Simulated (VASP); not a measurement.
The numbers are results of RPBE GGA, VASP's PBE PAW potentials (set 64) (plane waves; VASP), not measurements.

VASP input:

INCAR:
```
SYSTEM = Se
PREC = Accurate
ENCUT = 520
EDIFF = 1E-6
NELM = 100
ALGO = Normal
LREAL = .FALSE.
LASPH = .TRUE.
ISMEAR = 0
SIGMA = 0.05
GGA = RP
LMAXMIX = 4
LWAVE = .FALSE.
LCHARG = .FALSE.
IBRION = 2
ISIF = 3
NSW = 60
EDIFFG = -0.02
```

**POSCAR**
```
Se
1
    3.2523926294    -5.6333092410    -0.0000000000
    3.2523926294     5.6333092410     0.0000000000
    0.0000000000     0.0000000000     5.0095889295
Se
3
Direct
  0.0000000000   0.1497161877   0.6666670000
  0.8502838123   0.8502838123   0.0000000000
  0.1497161877   0.0000000000   0.3333330000
```

KPOINTS:
```
Automatic mesh
0
Gamma
4 4 4
0 0 0
```

POTCAR, in this order: Se (PBE.64 set). Program: vasp_std.

Without a dispersion term in the relaxation, distances and binding between the weakly bound layers, chains or molecules are unreliable, and so is what depends on them.

**Question.** Predict the energy per atom (σ→0), volume per atom.

**Answer.** 
* **energy per atom (σ→0)**: -3.277 eV/atom
* **volume per atom**: 60.91 Å^3/atom

File OSZICAR:
```
...
DAV:   6    -0.983030306783E+01    0.59212E-07   -0.27606E-07   264   0.436E-03
   5 F= -.98303031E+01 E0= -.98303031E+01  d E =-.364638E-03
       N       E                     dE             d eps       ncg     rms          rms(c)
DAV:   1    -0.983038411011E+01   -0.80983E-04   -0.28903E-03   378   0.330E-01    0.391E-02
DAV:   2    -0.983033562685E+01    0.48483E-04   -0.96318E-05   348   0.634E-02    0.196E-02
DAV:   3    -0.983031548817E+01    0.20139E-04   -0.62187E-05   378   0.415E-02    0.736E-03
DAV:   4    -0.983031543318E+01    0.54991E-07   -0.63047E-07   254   0.609E-03
   6 F= -.98303154E+01 E0= -.98303154E+01  d E =-.377003E-03
```

The compound is Se in the trig structure. This run relaxes it. Symmetry was kept, so distortions that lower it aren't found. The start is the result of an earlier pass, in which the chains had already drifted far apart. The volume is therefore far above that of real trigonal selenium, and as the energy hardly changes with the distance between the chains, it also depends on where the relaxation stops.
